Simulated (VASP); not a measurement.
# Na2NiO2 (Immm) in VASP: single point with PBEsol

Aim: the single point of Na2NiO2 with PBEsol.

Everything below comes from runs of VASP 6.6.1. Logs are shortened: lines on timing, memory, paths and dates and some standing lists are left out, and cuts for length are marked.

## (1) The cell of the first run

Symmetry: Immm, No. 71, orthorhombic system. The conventional cell has a = 3.027 Å, b = 4.449 Å, c = 9.304 Å, α = 90.00°, β = 90.00°, γ = 90.00°. Within 3.2 Å of Na (site symmetry mm2) lie 4 O at 2.26 Å and 5 Ni at 2.98 to 3.17 Å and 6 Na at 2.99 to 3.03 Å. Within 2.7 Å of O (site symmetry mm2) lie 2 Ni at 2.00 Å and 4 Na at 2.26 Å and 1 O at 2.61 Å. Ni (site symmetry mmm) has 4 O at 2.00 Å within 2.6 Å.

## (2) Single point, PBEsol

Contents of INCAR:

```
SYSTEM = Na2NiO2
PREC     = Accurate       ! precision mode
ENCUT    = 600            ! plane-wave cutoff, eV
EDIFF    = 1E-6           ! SCF threshold, eV
ISMEAR   = -1             ! smearing method
SIGMA    = 0.1            ! smearing width, eV
LREAL    = .FALSE.        ! projectors in reciprocal space
LASPH    = .TRUE.         ! aspherical terms in the spheres
NELM     = 120            ! most SCF steps
ALGO     = Normal         ! electronic algorithm
ISIF     = 2              ! what is computed and relaxed
LWAVE    = .FALSE.        ! write WAVECAR
LCHARG   = .FALSE.        ! write CHGCAR
GGA      = PS             ! functional
NBANDS   = 26             ! bands
GGA_COMPAT= .FALSE.
```

Contents of KPOINTS:

```
Automatic mesh
0
G
  8 8 8
  0 0 0
```

Contents of POSCAR:

```
Na2NiO2
1.0
    0.0000000000      3.0265410000      0.0000000000
    4.4490840000      0.0000000000      0.0000000000
    2.2245420000      1.5132710000     -4.6518880000
Na O Ni
2 2 1
Direct
    0.3200000000      0.3200000000      0.3600000000
    0.6800000000      0.6800000000      0.6400000000
    0.3600000000      0.8600000000      0.2800000000
    0.6400000000      0.1400000000      0.7200000000
    0.0000000000      0.0000000000      0.0000000000
```

Potentials or basis: VASP PAW PBE potentials, release 64 (Na_pv, O, Ni).

On the command line:

```sh
> cat potpaw_PBE.64/Na_pv/POTCAR potpaw_PBE.64/O/POTCAR potpaw_PBE.64/Ni/POTCAR > POTCAR
> mpirun -np 1 vasp_std > vasp.out
```

OUTCAR:

```text
SYSTEM = Na2NiO2
   PREC = Accurate
   ENCUT = 600
   EDIFF = 1E-6
   ISMEAR = -1
   LREAL = .FALSE.
   LASPH = .TRUE.
   NELM = 120
   ISIF = 2
   GGA = PS

 ion  position               nearest neighbor table
   1  0.320  0.320  0.360-   3 2.26   3 2.26   4 2.26   4 2.26
   2  0.680  0.680  0.640-   4 2.26   4 2.26   3 2.26   3 2.26
   3  0.360  0.860  0.280-   5 2.00   5 2.00   1 2.26   1 2.26   2 2.26   2 2.26
   4  0.640  0.140  0.720-   5 2.00   5 2.00   2 2.26   2 2.26   1 2.26   1 2.26
   5  0.000  0.000  0.000-   4 2.00   3 2.00   4 2.00   3 2.00

  LATTYP: Found a body centered orthorhombic cell.
 ALAT       =     3.0265410000
 B/A-ratio  =     1.4700227091
 C/A-ratio  =     3.0740624363

  Lattice vectors:

 A1 = (   2.2245420000,   1.5132700000,   4.6518880000)
 A2 = (  -2.2245420000,  -1.5132710000,   4.6518880000)
 A3 = (   2.2245420000,  -1.5132700000,  -4.6518880000)

Analysis of symmetry for initial positions (statically):
=====================================================================
 Subroutine PRICEL returns:
 Original cell was already a primitive cell.

 Routine SETGRP: Setting up the symmetry group for a
 body centered orthorhombic supercell.

 Subroutine GETGRP returns: Found  8 space group operations
 (whereof  8 operations were pure point group operations)
 out of a pool of  8 trial point group operations.

The static configuration has the point symmetry D_2h.

Analysis of symmetry for dynamics (positions and initial velocities):
=====================================================================
 Subroutine PRICEL returns:
 Original cell was already a primitive cell.

 Routine SETGRP: Setting up the symmetry group for a
 body centered orthorhombic supercell.

 Subroutine GETGRP returns: Found  8 space group operations
 (whereof  8 operations were pure point group operations)
 out of a pool of  8 trial point group operations.

The dynamic configuration has the point symmetry D_2h.

 Subroutine INISYM returns: Found  8 space group operations
 (whereof  8 operations are pure point group operations),
 and found     1 'primitive' translations

----------------------------------------------------------------------------------------

                                     Primitive cell

  volume of cell :      62.6392

  direct lattice vectors                    reciprocal lattice vectors
     0.000000000  3.026541000  0.000000000     0.000000000  0.330410194  0.107483277
     4.449084000  0.000000000  0.000000000     0.224765367  0.000000000  0.107483241
     2.224542000  1.513271000 -4.651888000     0.000000000  0.000000000 -0.214966482

  length of vectors
     3.026541000  4.449084000  5.373884833     0.347452948  0.249142765  0.214966482

  position of ions in fractional coordinates (direct lattice)
     0.320000000  0.320000000  0.360000000
     0.680000000  0.680000000  0.640000000
     0.360000000  0.860000000  0.280000000
     0.640000000  0.140000000  0.720000000
     0.000000000  0.000000000  0.000000000

  ion indices of the primitive-cell ions
   primitive index   ion index
                 1           1
                 2           2
                 3           3
                 4           4
                 5           5

----------------------------------------------------------------------------------------

 KPOINTS: Automatic mesh

Automatic generation of k-mesh.
 Grid dimensions read from file:
 generate k-points for:    8    8    8

 Generating k-lattice:

  Cartesian coordinates                     Fractional coordinates (reciprocal lattice)
     0.000000000  0.041301274  0.013435410     0.125000000  0.000000000  0.000000000
     0.028095671  0.000000000  0.013435405     0.000000000  0.125000000  0.000000000
     0.000000000  0.000000000 -0.026870810     0.000000000  0.000000000  0.125000000

  Length of vectors
     0.043431619  0.031142846  0.026870810

  Shift w.r.t. Gamma in fractional coordinates (k-lattice)
     0.000000000  0.000000000  0.000000000

 Subroutine IBZKPT returns following result:
 ===========================================

 Found     95 irreducible k-points:

 Following reciprocal coordinates:
            Coordinates               Weight
  0.000000  0.000000  0.000000      1.000000
  0.125000  0.000000  0.000000      4.000000
  0.250000  0.000000  0.000000      4.000000
  0.375000  0.000000  0.000000      4.000000
  0.500000  0.000000  0.000000      2.000000
  0.000000  0.125000  0.000000      4.000000
[... 16 lines left out ...]
  0.125000  0.375000 -0.000000      8.000000
  0.250000  0.375000  0.000000      8.000000
 [... further k-points ...]
   k-points           NKPTS =     95   k-points in BZ     NKDIM =     95   number of bands    NBANDS=     26
   number of dos      NEDOS =    301   number of ions     NIONS =      5
   total plane-waves  NPLWV =  41472
   dimension x,y,z NGX =    24 NGY =   36 NGZ =   48
   dimension x,y,z NGXF=    48 NGYF=   72 NGZF=   96
   ions per type =               2   2   1
   NGX,Y,Z   is equivalent  to a cutoff of  13.18, 13.45, 14.85 a.u.
   NGXF,Y,Z  is equivalent  to a cutoff of  26.37, 26.90, 29.70 a.u.
 SYSTEM =  Na2NiO2
   PREC   = accura    normal or accurate (medium, high low for compatibility)
   ISTART =      0    job   : 0-new  1-cont  2-samecut
   ICHARG =      2    charge: 1-file 2-atom 10-const
   ISPIN  =      1    spin polarized calculation?
   LNONCOLLINEAR =      F non collinear calculations
   LSORBIT =      F    spin-orbit coupling
   LASPH  =      T    aspherical Exc in radial PAW
   ENCUT  =  600.0 eV  44.10 Ry    6.64 a.u.   6.04  8.89 10.73*2*pi/ulx,y,z
   NELM   =    120;   NELMIN=  2; NELMDL= -5     # of ELM steps
   EDIFF  = 0.1E-05   stopping-criterion for ELM
   LREAL  =      F    real-space projection
   EDIFFG = 0.1E-04   stopping-criterion for IOM
   NSW    =      0    number of steps for IOM
   IBRION =     -1    ionic relax: 0-MD 1-quasi-New 2-CG
   NFREE  =      0    steps in history (QN), initial steepest desc. (CG)
   ISIF   =      2    stress and relaxation
   ISYM   =      2    0-nonsym 1-usesym 2-fastsym
   POTIM  = 0.5000    time-step for ionic-motion
   TEBEG  =    0.0;   TEEND  =   0.0 temperature during run
   PSTRESS=    0.0 pullay stress
   NELECT =      36.0000    total number of electrons
   NUPDOWN=      -1.0000    fix difference up-down
   EMIN   =  10.00;   EMAX   =-10.00  energy-range for DOS
   EFERMI =   0.00;   METHOD = LEGACY
   ISMEAR =    -1;   SIGMA  =   0.10  broadening in eV -4-tet -1-fermi 0-gaus
   EFERMI_NEDOS =   21; number of points for ismear=-14 and -15
   IALGO  =     38    algorithm
   IMIX   =      4    mixing-type and parameters
     AMIX     =   0.40;   BMIX     =  1.00
     AMIX_MAG =   1.60;   BMIX_MAG =  1.00
  volume/ion in A,a.u.               =      12.53        84.54
  Fermi-wavevector in a.u.,A,eV,Ry     =   1.361111  2.572127 25.206466  1.852623
  Thomas-Fermi vector in A             =   2.487715
   LORBIT       =      0    0 simple, 1 ext, 2 COOP (PROOUT), +10 PAW based schemes
   GGA     = PS    functional components
   LHFCALC =     F    Hartree Fock is set to
   AEXX    =    0.0000 exact exchange contribution
   IVDW    =     0    specifies the selected vdW correction
   LEPSILON=     F    determine dielectric tensor
   LRPA    =     F    only Hartree local field effects (RPA)
 non-spin polarized calculation
  energy-cutoff  :      600.00
  volume of cell :       62.64
 maximum number of plane-waves:      2110
   NGX = 13   NGY = 17   NGZ = 21

 number of electron      35.9999997 magnetization

 Free energy of the ion-electron system (eV)
  ---------------------------------------------------
  ext. energy  EPLUGINS =         0.00000000
  ---------------------------------------------------
  free energy    TOTEN  =       -24.97640446 eV

  energy without entropy =      -24.94285861  energy(sigma->0) =      -24.95963153

 E-fermi :   3.2427     XC(G=0): -10.1001

 val. band max:        3.0271502329   @ k =   0.0000   0.0000   0.5000
 cond. band min:       3.3341892542   @ k =  -0.2500   0.0000   0.3750
 fundamental gap:      0.3070390214
 Fermi energy:         3.2427049923

 k-point     1 :       0.0000    0.0000    0.0000
  band No.  band energies     occupation
      1     -19.6462      2.00000
      2     -19.6099      2.00000
      3     -19.6098      2.00000
      4     -19.5676      2.00000
      5     -19.5110      2.00000
      6     -19.4364      2.00000
[... 18 lines left out ...]
     25      13.9056      0.00000
     26      14.6659      0.00000

 k-point     2 :       0.1250    0.0000    0.0000
  band No.  band energies     occupation
      1     -19.6449      2.00000
      2     -19.6046      2.00000
      3     -19.6003      2.00000
      4     -19.5905      2.00000
      5     -19.5344      2.00000
      6     -19.4401      2.00000
[... 18 lines left out ...]
     25      13.6832      0.00000
     26      15.1982      0.00000

 k-point     3 :       0.2500    0.0000    0.0000
  band No.  band energies     occupation
      1     -19.6588      2.00000
      2     -19.6500      2.00000
      3     -19.5920      2.00000
      4     -19.5747      2.00000
      5     -19.5674      2.00000
      6     -19.4520      2.00000
[... 18 lines left out ...]
     25      13.1253      0.00000
     26      14.8187      0.00000

 k-point     4 :       0.3750    0.0000    0.0000
  band No.  band energies     occupation
      1     -19.7073      2.00000
      2     -19.7045      2.00000
      3     -19.5869      2.00000
      4     -19.5605      2.00000
      5     -19.5397      2.00000
      6     -19.4732      2.00000
[... 18 lines left out ...]
     25      13.0793      0.00000
     26      15.5222      0.00000
[... 496 lines left out ...]
      1     -19.7156      2.00000
      2     -19.6970      2.00000
      3     -19.5499      2.00000
      4     -19.5281      2.00000
      5     -19.5069      2.00000
      6     -19.4752      2.00000
[... 18 lines left out ...]
     25      15.6396      0.00000
     26      16.4182      0.00000

 k-point    23 :       0.1250    0.3750   -0.0000
  band No.  band energies     occupation
      1     -19.7135      2.00000
      2     -19.6893      2.00000
      3     -19.5791      2.00000
      4     -19.5526      2.00000
      5     -19.5011      2.00000
      6     -19.4684      2.00000
[... 18 lines left out ...]
     25      15.2522      0.00000
     26      15.6105      0.00000

 k-point    24 :       0.2500    0.3750    0.0000
  band No.  band energies     occupation
      1     -19.7134      2.00000
      2     -19.6993      2.00000
      3     -19.6193      2.00000
      4     -19.5785      2.00000
      5     -19.4968      2.00000
      6     -19.4694      2.00000
[... 18 lines left out ...]
     25      14.8116      0.00000
     26      15.1440      0.00000

 [... further k-points ...]

------------------------ aborting loop because EDIFF is reached ----------------------------------------

  FORCE on cell =-STRESS in cart. coord.  units (eV):
  Direction    XX          YY          ZZ          XY          YZ          ZX
  --------------------------------------------------------------------------------------
  -------------------------------------------------------------------------------------
  Total        1.7716504     -6.0686635     -2.6817625      0.0000000      0.0000003      0.0000000
  in kB       45.3150228   -155.2234097    -68.5937386      0.0000000      0.0000074      0.0000000
  external PRESSURE =     -59.5007085 kB  Pullay stress =       0.0000000 kB

 VOLUME and BASIS-vectors are now :
 -----------------------------------------------------------------------------
  energy-cutoff  :      600.00
  volume of cell :       62.64
      direct lattice vectors                 reciprocal lattice vectors
     0.000000000  3.026541000  0.000000000     0.000000000  0.330410194  0.107483277
     4.449084000  0.000000000  0.000000000     0.224765367  0.000000000  0.107483241
     2.224542000  1.513271000 -4.651888000     0.000000000  0.000000000 -0.214966482

 POSITION                                       TOTAL-FORCE (eV/Angst)
 -----------------------------------------------------------------------------------
      2.22454      1.51327     -1.67468         0.000000     -0.000000      0.188276
      4.44908      3.02654     -2.97721         0.000000      0.000000     -0.188276
      4.44908      1.51327     -1.30253         0.000000     -0.000000      1.841150
      2.22454      3.02654     -3.34936        -0.000000      0.000000     -1.841150
      0.00000      0.00000      0.00000         0.000000     -0.000000      0.000000
 -----------------------------------------------------------------------------------
    total drift:                               -0.000000      0.000000      0.000000

  FREE ENERGIE OF THE ION-ELECTRON SYSTEM (eV)
  ---------------------------------------------------
  free  energy   TOTEN  =       -24.9764044581 eV

  energy  without entropy=      -24.9428586058  energy(sigma->0) =      -24.95963153
```

Wall time 1.7 min (1 thread of Intel Xeon (Emerald Rapids), shared host); peak memory 0.32 GiB.

What came out:

```yaml
Free_energy: -24.9764 eV
Pressure: -6.0 GPa
Largest_force: 1.841 eV/Å
Band_gap_on_the_k_mesh: 0.31 eV (least direct gap 0.71 eV)
```

Forces in eV/Å, atoms in the order of the input:
```
Na   0.000  0.000  0.188
Na   0.000  0.000 -0.188
O    0.000  0.000  1.841
O    0.000  0.000 -1.841
Ni   0.000  0.000  0.000
```

Caveat: the stress differs along the axes, from -16 to 5 GPa; the PAW data sets were made with another functional, which shifts forces and pressure a little; the run has no spin polarisation.
